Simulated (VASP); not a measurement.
# C in VASP: notebook

The runs below take C through single point, with PBE+D3(BJ).

All numbers are computed with VASP 6.6.1; they aren't measurements. Logs are shortened: lines on timing, memory, paths and dates and some standing lists are left out, and cuts for length are marked.

**1. The cell of the first run**

The cell holds a disordered packing, 22 atoms: a = 5.918 Å, b = 5.853 Å, c = 6.064 Å, α = 93.73°, β = 95.01°, γ = 87.42°.

**2. Single point, PBE+D3(BJ)**

File INCAR:

```
SYSTEM = C
PREC = Accurate
ENCUT = 520
EDIFF = 1E-6
ISMEAR = -1
SIGMA = 0.4188
LREAL = Auto
LASPH = .TRUE.
NELM = 60
ALGO = Normal
ISIF = 2
LWAVE = .FALSE.
LCHARG = .FALSE.
GGA = PE
IVDW = 12
ISYM = 0
NBANDS = 61
```

File KPOINTS:

```
Automatic mesh
0
Gamma
  1 1 1
  0.25 0.25 0.25
```

File POSCAR:

```
C
1.0
    5.9111080000      0.1283830000     -0.2596240000
    0.1283830000      5.8482670000     -0.1913210000
   -0.2596240000     -0.1913210000      6.0554800000
C
22
Direct
    0.6822818934      0.4512344295      0.1860528606
   -0.3143421461      0.7037353651      0.4088423359
    0.3290394374      0.6519956743     -0.0856630689
    0.4105079685      0.0059844270      0.8467485100
    0.5492982663      0.3016451518      0.1961046961
    1.2675596977      0.0208905101      0.3222092571
    1.0473718205      0.3761411553      0.4907022339
    0.1279510129      0.8064471689      0.6138275467
   -0.0941633204      0.6815114096      0.4372166016
    0.1711645182      0.1673794141      0.5137915762
    0.4646106035      0.2230015306     -0.0593317228
    0.0245190557      0.7450052675      0.0393869500
    0.7375429370      0.6745269095      0.9558043310
    0.2971219454      0.6438429679      0.6892290402
   -0.0046691405      0.4955099797      0.8280022796
   -0.1716623725      0.4489849372     -0.0164422019
    0.1555124526      0.8944644437      0.1840312571
    1.2412167913      0.9928933312      0.6708591248
    0.5718487758      0.8525347088     -0.0459632499
    0.7093379890     -0.0368747837      0.4922478888
    0.5907943577      0.1492409295      0.3796538537
    0.2558642945      0.4279559221     -0.1104106584
```

Potentials or basis: VASP PAW PBE potentials, release 64 (C).

Run with:

```console
$ cat potpaw_PBE.64/C/POTCAR > POTCAR
$ mpirun -np 1 vasp_std > vasp.out
```

OUTCAR:

```text
SYSTEM = C
   PREC = Accurate
   ENCUT = 520
   EDIFF = 1E-6
   ISMEAR = -1
   LREAL = Auto
   LASPH = .TRUE.
   NELM = 60
   ISIF = 2
   GGA = PE
   IVDW = 12
   ISYM = 0
 IVDW          = 12

 ion  position               nearest neighbor table
   1  0.682  0.451  0.186-   5 1.21  16 1.56   2 1.94  13 2.03
   2  0.686  0.704  0.409-   9 1.30  20 1.58   1 1.94
   3  0.329  0.652  0.914-  14 1.36  22 1.39  19 1.89  12 2.05
   4  0.411  0.006  0.847-  11 1.40  18 1.40  19 1.43
   5  0.549  0.302  0.196-   1 1.21  21 1.47  11 1.63
   6  0.268  0.021  0.322-  17 1.25  10 1.53
   7  0.047  0.376  0.491-  10 1.40   9 1.97
   8  0.128  0.806  0.614-  18 1.32  14 1.42   9 1.77
   9  0.906  0.682  0.437-   2 1.30   8 1.77   7 1.97  20 2.00
  10  0.171  0.167  0.514-   7 1.40  18 1.46   6 1.53
  11  0.465  0.223  0.941-   4 1.40   5 1.63  22 1.71
  12  0.025  0.745  0.039-  17 1.41  13 1.79  15 1.88   3 2.05
  13  0.738  0.675  0.956-  19 1.40  16 1.42  12 1.79  15 2.00   1 2.03
  14  0.297  0.644  0.689-   3 1.36   8 1.42  22 1.85  18 2.06
  15  0.995  0.496  0.828-  16 1.47  22 1.59  12 1.88  13 2.00
  16  0.828  0.449  0.984-  13 1.42  15 1.47   1 1.56
  17  0.156  0.894  0.184-   6 1.25  12 1.41
  18  0.241  0.993  0.671-   8 1.32   4 1.40  10 1.46  14 2.06
  19  0.572  0.853  0.954-  13 1.40   4 1.43   3 1.89
  20  0.709  0.963  0.492-  21 1.45   2 1.58   9 2.00
  21  0.591  0.149  0.380-  20 1.45   5 1.47
  22  0.256  0.428  0.890-   3 1.39  15 1.59  11 1.71  14 1.85

IMPORTANT INFORMATION: All symmetrisations will be switched off!
NOSYMM: (Re-)initialisation of all symmetry stuff for point group C_1.

----------------------------------------------------------------------------------------

                                     Primitive cell

  volume of cell :     208.6387

  direct lattice vectors                    reciprocal lattice vectors
     5.911108000  0.128383000 -0.259624000     0.169563242 -0.003488083  0.007159687
     0.128383000  5.848267000 -0.191321000    -0.003488083  0.171239496  0.005260710
    -0.259624000 -0.191321000  6.055480000     0.007159687  0.005260710  0.165612852

  length of vectors
     5.918199439  5.852803843  6.064061871     0.169750172  0.171355790  0.165850996

  position of ions in fractional coordinates (direct lattice)
     0.682281893  0.451234429  0.186052861
     0.685657854  0.703735365  0.408842336
     0.329039437  0.651995674  0.914336931
     0.410507968  0.005984427  0.846748510
     0.549298266  0.301645152  0.196104696
     0.267559698  0.020890510  0.322209257
[... 14 lines left out ...]
     0.590794358  0.149240930  0.379653854
     0.255864295  0.427955922  0.889589342

  ion indices of the primitive-cell ions
   primitive index   ion index
                 1           1
                 2           2
                 3           3
                 4           4
                 5           5
                 6           6
[... 14 lines left out ...]
                21          21
                22          22

----------------------------------------------------------------------------------------

 KPOINTS: Automatic mesh

Automatic generation of k-mesh.
 Grid dimensions read from file:
 generate k-points for:    1    1    1

 Generating k-lattice:

  Cartesian coordinates                     Fractional coordinates (reciprocal lattice)
     0.169563242 -0.003488083  0.007159687     1.000000000  0.000000000  0.000000000
    -0.003488083  0.171239496  0.005260710     0.000000000  1.000000000  0.000000000
     0.007159687  0.005260710  0.165612852     0.000000000  0.000000000  1.000000000

  Length of vectors
     0.169750172  0.171355790  0.165850996

  Shift w.r.t. Gamma in fractional coordinates (k-lattice)
     0.250000000  0.250000000  0.250000000

 Subroutine IBZKPT returns following result:
 ===========================================

 Found      1 irreducible k-points:

 Following reciprocal coordinates:
            Coordinates               Weight
  0.250000  0.250000  0.250000      2.000000
   k-points           NKPTS =      1   k-points in BZ     NKDIM =      1   number of bands    NBANDS=     61
   number of dos      NEDOS =    301   number of ions     NIONS =     22
   total plane-waves  NPLWV = 110592
   dimension x,y,z NGX =    48 NGY =   48 NGZ =   48
   dimension x,y,z NGXF=    96 NGYF=   96 NGZF=   96
   ions per type =              22
   NGX,Y,Z   is equivalent  to a cutoff of  13.48, 13.63, 13.16 a.u.
   NGXF,Y,Z  is equivalent  to a cutoff of  26.97, 27.27, 26.32 a.u.
 SYSTEM =  C
   PREC   = accura    normal or accurate (medium, high low for compatibility)
   ISTART =      0    job   : 0-new  1-cont  2-samecut
   ICHARG =      2    charge: 1-file 2-atom 10-const
   ISPIN  =      1    spin polarized calculation?
   LNONCOLLINEAR =      F non collinear calculations
   LSORBIT =      F    spin-orbit coupling
   LASPH  =      T    aspherical Exc in radial PAW
   ENCUT  =  520.0 eV  38.22 Ry    6.18 a.u.  11.00 10.88 11.28*2*pi/ulx,y,z
   NELM   =     60;   NELMIN=  2; NELMDL= -5     # of ELM steps
   EDIFF  = 0.1E-05   stopping-criterion for ELM
   LREAL  =      T    real-space projection
   EDIFFG = 0.1E-04   stopping-criterion for IOM
   NSW    =      0    number of steps for IOM
   IBRION =     -1    ionic relax: 0-MD 1-quasi-New 2-CG
   NFREE  =      0    steps in history (QN), initial steepest desc. (CG)
   ISIF   =      2    stress and relaxation
   ISYM   =      0    0-nonsym 1-usesym 2-fastsym
   POTIM  = 0.5000    time-step for ionic-motion
   TEBEG  =    0.0;   TEEND  =   0.0 temperature during run
   PSTRESS=    0.0 pullay stress
   NELECT =      88.0000    total number of electrons
   NUPDOWN=      -1.0000    fix difference up-down
   EMIN   =  10.00;   EMAX   =-10.00  energy-range for DOS
   EFERMI =   0.00;   METHOD = LEGACY
   ISMEAR =    -1;   SIGMA  =   0.42  broadening in eV -4-tet -1-fermi 0-gaus
   EFERMI_NEDOS =   21; number of points for ismear=-14 and -15
   IALGO  =     38    algorithm
   IMIX   =      4    mixing-type and parameters
     AMIX     =   0.40;   BMIX     =  1.00
     AMIX_MAG =   1.60;   BMIX_MAG =  1.00
  volume/ion in A,a.u.               =       9.48        64.00
  Fermi-wavevector in a.u.,A,eV,Ry     =   1.227733  2.320080 20.508461  1.507329
  Thomas-Fermi vector in A             =   2.362686
   LORBIT       =      0    0 simple, 1 ext, 2 COOP (PROOUT), +10 PAW based schemes
   GGA     = PE    functional components
   LHFCALC =     F    Hartree Fock is set to
   AEXX    =    0.0000 exact exchange contribution
   IVDW    =    12    specifies the selected vdW correction
   LEPSILON=     F    determine dielectric tensor
   LRPA    =     F    only Hartree local field effects (RPA)
 non-spin polarized calculation
  energy-cutoff  :      520.00
  volume of cell :      208.64
 maximum number of plane-waves:      5622
 NGX is ok and might be reduce to    48
   NGX = 21   NGY = 21   NGZ = 23

 number of electron      87.9999999 magnetization

 Free energy of the ion-electron system (eV)
  ---------------------------------------------------
  ext. energy  EPLUGINS =         0.00000000
  ---------------------------------------------------
  free energy    TOTEN  =      -157.18643764 eV

  energy without entropy =     -153.84123116  energy(sigma->0) =     -155.51383440

 E-fermi :   3.9982     XC(G=0): -10.2538

 val. band max:        3.8168472813   @ k =   0.2500   0.2500   0.2500
 cond. band min:       4.1657514799   @ k =   0.2500   0.2500   0.2500
 fundamental gap:      0.3489041986
 Fermi energy:         3.9982113417

 k-point     1 :       0.2500    0.2500    0.2500
  band No.  band energies     occupation
      1     -15.8776      2.00000
      2     -14.7856      2.00000
      3     -13.9536      2.00000
      4     -13.2627      2.00000
      5     -12.5842      2.00000
      6     -12.1714      2.00000
[... 48 lines left out ...]
     55       7.5666      0.00040
     56       7.7860      0.00024
 [bands above 56 left out]

------------------------ aborting loop because EDIFF is reached ----------------------------------------

 Edisp (eV)   -3.14573

 E8    (eV) :    -0.9022

  FORCE on cell =-STRESS in cart. coord.  units (eV):
  Direction    XX          YY          ZZ          XY          YZ          ZX
  --------------------------------------------------------------------------------------
  -------------------------------------------------------------------------------------
  Total       0.03261    11.07006    -5.71620    21.26789    -8.71209    -9.74242
  in kB       0.25039    85.00912   -43.89577   163.32026   -66.90182   -74.81396
  external pressure =       13.79 kB  Pullay stress =        0.00 kB

 VOLUME and BASIS-vectors are now :
 -----------------------------------------------------------------------------
  energy-cutoff  :      520.00
  volume of cell :      208.64
      direct lattice vectors                 reciprocal lattice vectors
     5.911108000  0.128383000 -0.259624000     0.169563242 -0.003488083  0.007159687
     0.128383000  5.848267000 -0.191321000    -0.003488083  0.171239496  0.005260710
    -0.259624000 -0.191321000  6.055480000     0.007159687  0.005260710  0.165612852

 POSITION                                       TOTAL-FORCE (eV/Angst)
 -----------------------------------------------------------------------------------
      4.04267      2.69094      0.86317         8.751811      7.693121     -1.031363
      4.03720      4.12544      2.16308        -0.061676      1.516391     -0.179777
      1.79131      3.68036      5.32658         2.504150      0.651815      0.942586
      2.20749     -0.07430      5.01975         4.090553      3.741608      2.021771
      3.23477      1.79710      0.98719        -5.982005    -10.596703      0.520131
      1.50060      0.09488      1.87767         1.215308      4.203891      2.468783
[... 14 lines left out ...]
      3.41284      0.87601      2.11705        -0.805922     -3.463803     -0.255669
      1.33643      2.36545      5.23858         1.449406     -2.456015     -0.370021
 -----------------------------------------------------------------------------------
    total drift:                               -0.014744      0.025663      0.012838

  FREE ENERGIE OF THE ION-ELECTRON SYSTEM (eV)
  ---------------------------------------------------
  free  energy   TOTEN  =      -160.3321673853 eV

  energy  without entropy=     -156.9869609008  energy(sigma->0) =     -158.65956414
```

It took 24 s on 1 thread of AMD EPYC 9R45 (Zen 5), shared host; peak memory 0.27 GiB.

What came out:

```yaml
Free_energy: -160.3322 eV
Pressure: 1.4 GPa
Largest_force: 12.180 eV/Å
Dispersion_energy_per_atom: -0.143 eV
```

Forces on the atoms (eV/Å):
```
C     8.752   7.693  -1.031
C    -0.062   1.516  -0.180
C     2.504   0.652   0.943
C     4.091   3.742   2.022
C    -5.982 -10.597   0.520
C     1.215   4.204   2.469
C    -0.033  -0.293   1.988
C    -2.713  -6.248  -2.453
C     7.268  -1.217   3.454
C    -0.627   2.154  -2.283
C    -4.260   3.104   1.598
C    -1.234   2.243   0.189
C     0.164   6.920   0.545
C    -0.729  -1.654  -0.822
C     3.063  -3.836   1.812
C    -3.378   1.006   1.125
C    -3.367  -4.220  -4.738
C    -1.440   4.029  -0.079
C    -0.358  -5.547  -0.591
C    -3.518   2.269  -3.862
C    -0.806  -3.464  -0.256
C     1.449  -2.456  -0.370
```

Caveat: the k points lie up to 1.08 Å⁻¹ apart; the atoms stand as in a frame of molecular dynamics.

(Part 1 of 2 ends here.)
